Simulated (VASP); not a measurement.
Calculation: r2SCAN meta-GGA, VASP's PBE PAW potentials (set 64) (plane waves; VASP).

Gaps are without spin-orbit coupling.

Q: Order these relaxed crystals by band gap, smallest first: Si, P6_3/mmc (194); SiS2, I-42d (122); Li2S, Fm-3m (225); MgZn3S4, Pm (6).

A: Si, P6_3/mmc (194) (0.62 eV), MgZn3S4, Pm (6) (2.97 eV), SiS2, I-42d (122) (3.55 eV), Li2S, Fm-3m (225) (3.86 eV)
